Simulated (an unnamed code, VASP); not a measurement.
WSeS: VASP beside the unnamed code

```xyz
3
Lattice="3.1812 0.0000 0.0000 -1.5906 2.7550 0.0000 0.0000 0.0000 25.9800" Properties=species:S:1:pos:R:3 pbc="T T T"
S     1.5906    0.9183    7.7286
W     0.0000    1.8367    9.2686
Se    1.5906    0.9183   10.9760
```

Alike in both runs: task single point; functional PBEsol; dispersion D3(BJ); k mesh 12 × 12 × 1; occupations gaussian, width 0.04 eV; no spin polarisation.

```csv
,VASP,unnamed code
version,VASP 6.6.1,unnamed code
potentials or method,"VASP PAW PBE potentials, release 64 (S, W_sv, Se)","scalar-relativistic, plane waves, PAW"
plane-wave cutoff (eV),520,420
valence electrons in the cell,26,36
```

|  | VASP | unnamed code | unnamed code less VASP |
| --- | --- | --- | --- |
| gap on the k mesh at the Fermi level (eV) | 1.81 | 1.81 | -0.001 |
| least direct gap on the mesh (eV) | 1.93 | 1.93 | 0.000 |
| rms of the force components (eV/Å) | 0.069 | 0.042 | -0.0263 |

Atom by atom the forces differ by 0.027 eV/Å (rms over components). The two sets of potentials don't hold the same shells in valence. The unnamed code warned: «xc_potential_rough_in_thin_density».

Caveats: the PAW data sets were made with another functional, which shifts forces and pressure a little (VASP); spin-orbit coupling is left out, which moves the levels of the heavy elements. As with any semilocal functional, this PBEsol gap is likely too small.

Cost of the runs:

- unnamed code: 4.1 s of wall time on 2 threads of an Intel Xeon 6975P-C (Granite Rapids), started by `dft run input.yaml --threads 2 --pin off --max-ram 5120MiB --backend cpu --events-out ev --progress --plain --runs-dir out`.

Each time is that of a single run on a host shared with other jobs, which can slow it. A time includes anything else that the run computed. The unnamed code was a development build. These times show the scale of the cost.
